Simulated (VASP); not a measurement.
# TiAs (P4/mmm) in VASP: settings compared

The runs below take TiAs through relaxation of cell and atoms, single point, with PBEsol, PBE.

Everything below comes from runs of VASP 6.6.1. Logs are shortened: lines on timing, memory, paths and dates and some standing lists are left out, and cuts for length are marked.

### Step 1. The cell of the first run

The structure is tetragonal, space group P4/mmm (No. 123). Conventional cell: a = 3.586 Å, b = 3.586 Å, c = 2.809 Å, α = 90.00°, β = 90.00°, γ = 90.00°. Ti (site symmetry 4/mmm) has 4 As at 2.54 Å and 2 Ti at 2.81 Å within 3.3 Å. As (site symmetry 4/mmm) has 4 Ti at 2.54 Å and 2 As at 2.81 Å within 3.3 Å.

### Step 2. Relaxation of cell and atoms, PBEsol, target pressure 30 GPa, at which the enthalpy is minimised

INCAR

```
SYSTEM = TiAs
PREC     = Accurate       ! precision mode
ENCUT    = 500            ! plane-wave cutoff, eV
EDIFF    = 1E-7           ! SCF threshold, eV
ISMEAR   = -1             ! smearing method
SIGMA    = 0.05           ! smearing width, eV
LREAL    = .FALSE.        ! projectors in reciprocal space
LASPH    = .TRUE.         ! aspherical terms in the spheres
NELM     = 120            ! most SCF steps
ALGO     = Normal         ! electronic algorithm
ISIF     = 3              ! what is computed and relaxed
LWAVE    = .FALSE.        ! write WAVECAR
LCHARG   = .FALSE.        ! write CHGCAR
GGA      = PS             ! functional
IBRION   = 2              ! ionic algorithm
NSW      = 60             ! ionic steps
EDIFFG   = -0.01          ! ionic threshold
PSTRESS  = 300.0        
GGA_COMPAT= .FALSE.      
NELMIN   = 4
```

KPOINTS

```
Automatic mesh
0
G
  8 8 9
  0 0 0
```

POSCAR

```
TiAs
1.0
    3.5863300000      0.0000000000      0.0000000000
    0.0000000000      3.5863300000      0.0000000000
    0.0000000000      0.0000000000      2.8093200000
Ti As
1 1
Direct
    0.0000000000      0.0000000000      0.0000000000
    0.5000000000      0.5000000000      0.0000000000
```

Potentials or basis: VASP PAW PBE potentials, release 64 (Ti_sv, As).

On the command line:

```bash
cat potpaw_PBE.64/Ti_sv/POTCAR potpaw_PBE.64/As/POTCAR > POTCAR
mpirun -np 1 vasp_std > vasp.out
```

OUTCAR:

```text
SYSTEM = TiAs
   PREC = Accurate
   ENCUT = 500
   EDIFF = 1E-7
   ISMEAR = -1
   LREAL = .FALSE.
   LASPH = .TRUE.
   NELM = 120
   ISIF = 3
   GGA = PS
   IBRION = 2
   NSW = 60
   EDIFFG = -0.01
   PSTRESS = 300.0
   NELMIN = 4

 ion  position               nearest neighbor table
   1  0.000  0.000  0.000-   2 2.54   2 2.54   2 2.54   2 2.54
   2  0.500  0.500  0.000-   1 2.54   1 2.54   1 2.54   1 2.54

  LATTYP: Found a simple tetragonal cell.
 ALAT       =     3.5863300000
 C/A-ratio  =     0.7833411872

  Lattice vectors:

 A1 = (   3.5863300000,   0.0000000000,   0.0000000000)
 A2 = (   0.0000000000,   3.5863300000,   0.0000000000)
 A3 = (   0.0000000000,   0.0000000000,   2.8093200000)

Analysis of symmetry for initial positions (statically):
=====================================================================
 Subroutine PRICEL returns:
 Original cell was already a primitive cell.

 Routine SETGRP: Setting up the symmetry group for a
 simple tetragonal supercell.

 Subroutine GETGRP returns: Found 16 space group operations
 (whereof 16 operations were pure point group operations)
 out of a pool of 16 trial point group operations.

The static configuration has the point symmetry D_4h.

Analysis of symmetry for dynamics (positions and initial velocities):
=====================================================================
 Subroutine PRICEL returns:
 Original cell was already a primitive cell.

 Routine SETGRP: Setting up the symmetry group for a
 simple tetragonal supercell.

 Subroutine GETGRP returns: Found 16 space group operations
 (whereof 16 operations were pure point group operations)
 out of a pool of 16 trial point group operations.

The dynamic configuration has the point symmetry D_4h.

 Subroutine INISYM returns: Found 16 space group operations
 (whereof 16 operations are pure point group operations),
 and found     1 'primitive' translations

----------------------------------------------------------------------------------------

                                     Primitive cell

  volume of cell :      36.1328

  direct lattice vectors                    reciprocal lattice vectors
     3.586330000  0.000000000  0.000000000     0.278836582  0.000000000  0.000000000
     0.000000000  3.586330000  0.000000000     0.000000000  0.278836582  0.000000000
[... 92 lines left out ...]
   ISYM   =      2    0-nonsym 1-usesym 2-fastsym
   POTIM  = 0.5000    time-step for ionic-motion
   TEBEG  =    0.0;   TEEND  =   0.0 temperature during run
   PSTRESS=  300.0 pullay stress
   NELECT =      17.0000    total number of electrons
   NUPDOWN=      -1.0000    fix difference up-down
   EMIN   =  10.00;   EMAX   =-10.00  energy-range for DOS
   EFERMI =   0.00;   METHOD = LEGACY
   ISMEAR =    -1;   SIGMA  =   0.05  broadening in eV -4-tet -1-fermi 0-gaus
   EFERMI_NEDOS =   21; number of points for ismear=-14 and -15
   IALGO  =     38    algorithm
   IMIX   =      4    mixing-type and parameters
     AMIX     =   0.40;   BMIX     =  1.00
     AMIX_MAG =   1.60;   BMIX_MAG =  1.00
  volume/ion in A,a.u.               =      18.07       121.92
  Fermi-wavevector in a.u.,A,eV,Ry     =   1.273280  2.406150 22.058334  1.621242
  Thomas-Fermi vector in A             =   2.406112
   LORBIT       =      0    0 simple, 1 ext, 2 COOP (PROOUT), +10 PAW based schemes
   GGA     = PS    functional components
   LHFCALC =     F    Hartree Fock is set to
   AEXX    =    0.0000 exact exchange contribution
   IVDW    =     0    specifies the selected vdW correction
   LEPSILON=     F    determine dielectric tensor
   LRPA    =     F    only Hartree local field effects (RPA)
 conjugate gradient relaxation of ions
 non-spin polarized calculation
  energy-cutoff  :      500.00
  volume of cell :       36.13
 maximum number of plane-waves:       938
 NGX is ok and might be reduce to    28
   NGX = 13   NGY = 13   NGZ = 11

--------------------------------------- Ionic step        1  -------------------------------------------

 number of electron      17.0000000 magnetization

 Free energy of the ion-electron system (eV)
  ---------------------------------------------------
  ext. energy  EPLUGINS =         0.00000000
  ---------------------------------------------------
  free energy    TOTEN  =       -13.96680653 eV

  energy without entropy =      -13.94673821  energy(sigma->0) =      -13.95677237

------------------------ aborting loop because EDIFF is reached ----------------------------------------

  FORCE on cell =-STRESS in cart. coord.  units (eV):
  Direction    XX          YY          ZZ          XY          YZ          ZX
  --------------------------------------------------------------------------------------
  -------------------------------------------------------------------------------------
  Total       -0.0697728     -0.0697728      0.6432897      0.0000000      0.0000000      0.0000000
  in kB       -3.0938207     -3.0938207     28.5243313      0.0000000      0.0000000      0.0000000
  external PRESSURE =    -292.5544367 kB  Pullay stress =     300.0000000 kB
[... 25 lines left out ...]
--------------------------------------- Ionic step        2  -------------------------------------------

 number of electron      17.0000003 magnetization

 E-fermi :  14.1571     XC(G=0): -13.7081

 val. band max:       14.1523228422   @ k =   0.5000   0.1250   0.2222
 cond. band min:      14.1604536459   @ k =   0.5000   0.0000   0.4444
 fundamental gap:      0.0081308037
 Fermi energy:        14.1571381004

 k-point     1 :       0.0000    0.0000    0.0000
  band No.  band energies     occupation
      1     -41.7587      2.00000
      2     -18.3534      2.00000
      3     -18.3534      2.00000
      4     -17.0389      2.00000
      5      -2.5980      2.00000
      6      10.2434      2.00000
      7      11.8577      2.00000
      8      13.8293      1.99716
      9      13.8293      1.99716
     10      14.8246      0.00000
     11      18.0956      0.00000
     12      18.0956      0.00000
[... 534 lines left out ...]
--------------------------------------- Ionic step        7  -------------------------------------------

 number of electron      17.0000007 magnetization

 Free energy of the ion-electron system (eV)
  ---------------------------------------------------
  ext. energy  EPLUGINS =         0.00000000
  ---------------------------------------------------
  free energy    TOTEN  =       -13.43586222 eV

  energy without entropy =      -13.41962794  energy(sigma->0) =      -13.42774508

 E-fermi :   9.6819     XC(G=0): -12.0482

 val. band max:        9.6755762197   @ k =   0.1250   0.1250   0.3333
 cond. band min:       9.7039366049   @ k =   0.5000   0.3750   0.3333
 fundamental gap:      0.0283603852
 Fermi energy:         9.6819141364

 k-point     1 :       0.0000    0.0000    0.0000
  band No.  band energies     occupation
      1     -46.8113      2.00000
      2     -23.2864      2.00000
      3     -23.2864      2.00000
      4     -22.5775      2.00000
      5      -4.9245      2.00000
      6       7.3094      2.00000
      7       7.8572      2.00000
      8       8.2077      2.00000
      9       8.2077      2.00000
     10      10.0516      0.00123
     11      12.6013      0.00000
     12      12.6013      0.00000
[... 378 lines left out ...]
  energy  without entropy=      -13.4196279364  energy(sigma->0) =      -13.42774508

  enthalpy is  TOTEN    =        -7.8602936129 eV   P V=        5.5755686031

 reached required accuracy - stopping structural energy minimisation
```

Run time: 2.6 min. Hardware: 1 thread of Intel Xeon 8481C, shared host; peak memory 0.18 GiB.

What came out:

```
Free energy                                                : -13.4359 eV
Relaxed volume                                             : 14.89 Å³/atom
Relaxed cell                                               : a = 3.398 Å, b = 3.398 Å, c = 2.579 Å, α = 90.00°, β = 90.00°, γ = 90.00°
Space group after relaxing (to 0.1 Å)                      : P4/mmm (No. 123)
Energy change on relaxing (the run minimises the enthalpy) : +265.5 meV/atom
Ionic steps                                                : 7
Pressure after relaxing                                    : 30.0 GPa
Band gap on the k mesh                                     : zero (an odd number of electrons rules out a gap without spin polarisation)
```

Step by step:
| step | energy change (eV) | largest force (eV/Å) | pressure (GPa) | volume (Å³) |
| --- | --- | --- | --- | --- |
| 1 | 0.0000 | 0.0000 | 0.74 | 36.13 |
| 2 | 5.0099 | 0.0000 | 165.86 | 21.48 |
| 3 | 0.4022 | 0.0000 | 24.97 | 30.78 |
| 4 | 0.4686 | 0.0000 | 28.70 | 30.29 |
| 5 | 0.4913 | 0.0000 | 29.59 | 30.17 |
| 6 | 0.5677 | 0.0000 | 30.47 | 29.61 |
| 7 | 0.5309 | 0.0000 | 30.01 | 29.78 |

Final structure:
```
CELL_PARAMETERS angstrom
3.39777 0.00000 0.00000
0.00000 3.39777 0.00000
0.00000 0.00000 2.57924
ATOMIC_POSITIONS crystal
Ti 0.00000 0.00000 0.00000
As 0.50000 0.50000 0.00000
```

Caveat: the cell is relaxed towards a set pressure, so the run minimises the enthalpy, not the energy; the volume moved by over 15 % at a fixed basis, so the end points are rough; the PAW data sets were made with another functional, which shifts forces and pressure a little; an odd number of electrons without spin polarisation forces a metal; a magnetic or distorted state may lie lower.

### Step 3. Single point, PBE

INCAR

```
PREC = Accurate ; ENCUT = 500
EDIFF = 1E-6 ; ISMEAR = 0
SIGMA = 0.02 ; LREAL = F
LASPH = T ; NELM = 120
ALGO = Normal ; ISIF = 2
LWAVE = F ; LCHARG = F
GGA = PE ; NBANDS = 16
GGA_COMPAT = F
```

KPOINTS

```
regular mesh
0
Gamma
  8 8 9
```

POSCAR is that of step 2.

Potentials or basis: VASP PAW PBE potentials, release 64 (Ti_sv, As).

On the command line:

```bash
cat potpaw_PBE.64/Ti_sv/POTCAR potpaw_PBE.64/As/POTCAR > POTCAR
mpirun -np 1 vasp_std > vasp.out
```

OUTCAR:

```text
PREC = Accurate
   ENCUT = 500
   EDIFF = 1E-6
   ISMEAR = 0
   LREAL = F
   LASPH = T
   NELM = 120
   ISIF = 2
   GGA = PE

 ion  position               nearest neighbor table
   1  0.000  0.000  0.000-   2 2.54   2 2.54   2 2.54   2 2.54
   2  0.500  0.500  0.000-   1 2.54   1 2.54   1 2.54   1 2.54

  LATTYP: Found a simple tetragonal cell.
 ALAT       =     3.5863300000
 C/A-ratio  =     0.7833411872

  Lattice vectors:

 A1 = (   3.5863300000,   0.0000000000,   0.0000000000)
 A2 = (   0.0000000000,   3.5863300000,   0.0000000000)
 A3 = (   0.0000000000,   0.0000000000,   2.8093200000)

Analysis of symmetry for initial positions (statically):
=====================================================================
 Subroutine PRICEL returns:
 Original cell was already a primitive cell.

 Routine SETGRP: Setting up the symmetry group for a
 simple tetragonal supercell.

 Subroutine GETGRP returns: Found 16 space group operations
 (whereof 16 operations were pure point group operations)
 out of a pool of 16 trial point group operations.

[... 160 lines left out ...]

  energy without entropy =      -12.94025716  energy(sigma->0) =      -12.94066165

 E-fermi :   7.6446     XC(G=0): -10.9980

 val. band max:        7.6444147394   @ k =   0.2500   0.0000   0.4444
 cond. band min:       7.6505149926   @ k =   0.5000   0.5000   0.2222
 fundamental gap:      0.0061002531
 Fermi energy:         7.6445668506

 k-point     1 :       0.0000    0.0000    0.0000
  band No.  band energies     occupation
      1     -49.5399      2.00000
      2     -25.8825      2.00000
      3     -25.8825      2.00000
      4     -25.4364      2.00000
      5      -5.7193      2.00000
      6       5.8971      2.00000
[... 433 lines left out ...]
      3     -25.8738      2.00000
      4     -25.4894      2.00000
      5      -4.3140      2.00000
      6       1.5203      2.00000
[... 8 lines left out ...]
     15      14.5259      0.00000
     16      18.1259      0.00000

 [... further k-points ...]

------------------------ aborting loop because EDIFF is reached ----------------------------------------

  FORCE on cell =-STRESS in cart. coord.  units (eV):
  Direction    XX          YY          ZZ          XY          YZ          ZX
  --------------------------------------------------------------------------------------
  -------------------------------------------------------------------------------------
  Total        0.9761174      0.9761174      1.4887794      0.0000000      0.0000000      0.0000000
  in kB       43.2823573     43.2823573     66.0144833      0.0000000      0.0000000      0.0000000
  external PRESSURE =      50.8597326 kB  Pullay stress =       0.0000000 kB

 VOLUME and BASIS-vectors are now :
 -----------------------------------------------------------------------------
  energy-cutoff  :      500.00
  volume of cell :       36.13
      direct lattice vectors                 reciprocal lattice vectors
     3.586330000  0.000000000  0.000000000     0.278836582  0.000000000  0.000000000
     0.000000000  3.586330000  0.000000000     0.000000000  0.278836582  0.000000000
     0.000000000  0.000000000  2.809320000     0.000000000  0.000000000  0.355958025

 POSITION                                       TOTAL-FORCE (eV/Angst)
 -----------------------------------------------------------------------------------
      0.00000      0.00000      0.00000         0.000000      0.000000      0.000000
      1.79316      1.79316      0.00000         0.000000      0.000000      0.000000
 -----------------------------------------------------------------------------------
    total drift:                               -0.000000     -0.000000     -0.000000

  FREE ENERGIE OF THE ION-ELECTRON SYSTEM (eV)
  ---------------------------------------------------
  free  energy   TOTEN  =       -12.9410661483 eV

  energy  without entropy=      -12.9402571603  energy(sigma->0) =      -12.94066165
```

OSZICAR:

```text
N       E                     dE             d eps       ncg     rms          rms(c)
DAV:   1     0.125388352484E+03    0.12539E+03   -0.77290E+03  2400   0.105E+03
DAV:   2    -0.676573084792E+01   -0.13215E+03   -0.12634E+03  2568   0.302E+02
DAV:   3    -0.142686783592E+02   -0.75029E+01   -0.73632E+01  3536   0.698E+01
DAV:   4    -0.144651056845E+02   -0.19643E+00   -0.19630E+00  2824   0.101E+01
DAV:   5    -0.144721539091E+02   -0.70482E-02   -0.70481E-02  3400   0.162E+00    0.977E+00
DAV:   6    -0.132431577220E+02    0.12290E+01   -0.72522E+00  2936   0.285E+01    0.429E+00
DAV:   7    -0.129529678628E+02    0.29019E+00   -0.98029E-01  2720   0.116E+01    0.240E+00
DAV:   8    -0.129547592884E+02   -0.17914E-02   -0.17838E-01  2888   0.456E+00    0.961E-01
DAV:   9    -0.129408618905E+02    0.13897E-01   -0.48424E-02  2792   0.273E+00    0.177E-01
DAV:  10    -0.129412441680E+02   -0.38228E-03   -0.20840E-03  2728   0.423E-01    0.121E-01
DAV:  11    -0.129410709201E+02    0.17325E-03   -0.45977E-04  3184   0.243E-01    0.255E-02
DAV:  12    -0.129410679204E+02    0.29998E-05   -0.50870E-05  3184   0.742E-02    0.114E-02
DAV:  13    -0.129410662036E+02    0.17167E-05   -0.31645E-06  2760   0.190E-02    0.355E-03
DAV:  14    -0.129410661483E+02    0.55380E-07   -0.28592E-07  1432   0.530E-03
   1 F= -.12941066E+02 E0= -.12940662E+02  d E =-.808988E-03
```

Run time: 22 s. Hardware: 1 thread of Intel Xeon 8481C, shared host; peak memory 0.17 GiB.

Results:

| Property | Result |
| --- | --- |
| Free energy | -12.9411 eV |
| Pressure | 5.1 GPa |
| Band gap on the k mesh | zero (an odd number of electrons rules out a gap without spin polarisation) |

Levels at points of the mesh, in eV from the Fermi level:
```tsv
k point	band 6	band 7	band 8	band 9	band 10	band 11
(0.00, 0.00, 0.00)	-1.75	-1.64	-1.39	-1.39	0.23	2.10
(0.50, 0.00, 0.00)	-6.53	-3.42	-1.30	1.20	1.31	2.15
(0.50, 0.50, 0.00)	-4.75	-4.75	-1.45	1.56	1.77	1.77
```

Caveat: the cell stands under pressure; an odd number of electrons without spin polarisation forces a metal; a magnetic or distorted state may lie lower.

### Step 4. Single point, PBE

This run uses another cell than the first one, of 19.15 Å³/atom.

INCAR

```
SYSTEM = TiAs
  PREC = Accurate
  ENCUT = 500
  EDIFF = 1E-6
  ISMEAR = -1
  SIGMA = 0.05
  LREAL = .FALSE.
  LASPH = .TRUE.
  NELM = 120
  ALGO = Normal
  ISIF = 2
  LWAVE = .FALSE.
  LCHARG = .FALSE.
  GGA = PE
  NBANDS = 16
  GGA_COMPAT = .FALSE.
```

KPOINTS

```
regular mesh
0
G
  8 8 9
  0 0 0
```

POSCAR

```
TiAs
1.0
    3.6566680534      0.0000000000      0.0000000000
    0.0000000000      3.6566680534      0.0000000000
    0.0000000000      0.0000000000      2.8644186943
Ti As
1 1
Direct
    0.0000000000      0.0000000000      0.0000000000
    0.5000000000      0.5000000000      0.0000000000
```

On the command line:

```bash
cat potpaw_PBE.64/Ti_sv/POTCAR potpaw_PBE.64/As/POTCAR > POTCAR
mpirun -np 1 vasp_std > vasp.out
```

Wall time 42 s (1 thread of Intel Xeon 8481C, shared host); peak memory 0.17 GiB.

Results (log left out):

| Property | Result |
| --- | --- |
| Free energy | -12.9794 eV |
| Pressure | -0.9 GPa |
| Band gap on the k mesh | zero (an odd number of electrons rules out a gap without spin polarisation) |

Stress tensor (GPa, compression positive):
```
-2.48  0.00  0.00
 0.00 -2.48  0.00
 0.00  0.00  2.25
```

Levels at points of the mesh, in eV from the Fermi level:
```tsv
k point	band 4	band 5	band 6	band 7	band 8	band 9	band 10	band 11	band 12	band 13
(0.00, 0.00, 0.00)	-33.21	-13.01	-1.57	-1.57	-1.38	-1.38	0.21	1.94	1.94	3.05
(0.50, 0.00, 0.00)	-33.21	-11.95	-6.24	-3.24	-1.22	1.12	1.20	1.99	4.06	4.90
(0.50, 0.50, 0.00)	-33.21	-11.74	-4.55	-4.55	-1.41	1.43	1.65	1.65	1.76	1.88
```

Caveat: an odd number of electrons without spin polarisation forces a metal; a magnetic or distorted state may lie lower.

### Step 5. Summary

```csv
task,level,cell,smearing,gap on the mesh (eV),pressure (GPa)
relaxation of cell and atoms,PBEsol,"relaxed to 30 GPa from a = 3.586, b = 3.586, c = 2.809 Å, 2 atoms",fermi-dirac 0.05 eV,none,30.0
single point,PBE,"a = 3.586, b = 3.586, c = 2.809 Å, 2 atoms",gaussian 0.02 eV,none,5.1
single point,PBE,"a = 3.657, b = 3.657, c = 2.864 Å, 2 atoms",fermi-dirac 0.05 eV,none,-0.9
```

Alike in all rows: potentials or basis VASP PAW PBE potentials, release 64 (Ti_sv, As); no spin polarisation; k mesh 8 × 8 × 9; cutoff (eV) 500.

Caveats: an odd number of electrons without spin polarisation forces a metal; a magnetic or distorted state may lie lower; the cell is relaxed towards a set pressure, so the run minimises the enthalpy, not the energy (at least some runs); the volume moved by over 15 % at a fixed basis, so the end points are rough (at least some runs); the PAW data sets were made with another functional, which shifts forces and pressure a little (at least some runs); the cell stands under pressure (at least some runs).

Absolute energies hang on the potentials; compare differences alone.

The gap in the log of VASP goes by the Fermi energy; the results here count the filled bands.